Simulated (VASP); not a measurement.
```yaml
crystal:
  lattice:
    - [3.56109, 0.00000, 0.00000]
    - [0.00000, 3.56109, 0.00000]
    - [0.00000, 0.00000, 5.12063]
  atoms:
    - { symbol: Zr, position: [0.00000, 0.00000, 0.00000] }
    - { symbol: Zr, position: [0.50000, 0.50000, 0.50000] }
    - { symbol: O, position: [0.00000, 0.50000, 0.29341] }
    - { symbol: O, position: [0.00000, 0.50000, 0.79341] }
    - { symbol: O, position: [0.50000, 0.00000, 0.20659] }
    - { symbol: O, position: [0.50000, 0.00000, 0.70659] }
```

Computed with LDA (Ceperley-Alder, Perdew-Zunger), VASP's LDA PAW potentials (set 64) (plane waves; VASP). Run with 520 eV cut-off, 7×7×5 Γ-centred mesh, tetrahedra with Blöchl corrections, potentials Zr_sv O.

Task: Tabulate the total density of states (states/eV per cell) against energy (eV; zero at the valence-band maximum or, without a gap, the Fermi level).

Result: 
```
E (eV) | DOS (states/eV)
    -9.95 |  0.00
    -9.51 |  0.00
    -9.07 |  0.00
    -8.63 |  0.00
    -8.19 |  0.00
    -7.75 |  0.00
    -7.31 |  0.00
    -6.87 |  0.00
    -6.42 |  0.00
    -5.98 |  0.00
    -5.43 |  0.05
    -4.99 | ## 1.08
    -4.55 | ########### 4.85
    -4.11 | ############ 5.30
    -3.67 | ################ 6.72
    -3.23 | ######## 3.58
    -2.79 | ########## 4.31
    -2.35 | ##### 2.21
    -1.90 | ######### 4.03
    -1.46 | ######### 3.83
    -1.02 | ################## 7.85
    -0.58 | ############## 5.93
    -0.14 | ############ 4.99
     0.30 |  0.00
     0.74 |  0.00
     1.18 |  0.00
     1.62 |  0.00
     2.06 |  0.00
     2.50 |  0.00
     2.95 |  0.00
     3.50 |  0.00
     3.94 |  0.00
     4.38 | # 0.62
     4.82 | ##################### 9.14
     5.26 | ############################## 12.9
```
The table stops at 5.26 eV because the run held only 28 bands for 48 electrons: higher conduction states were left out, and the density near the upper end may be incomplete.
Within 2 eV below the valence-band maximum the largest weight inside VASP's projection spheres is O p.

The structure comes from a computed database's ZrO2 entry (P4_2/nmc); how it stands against other phases isn't given here. It was relaxed first.
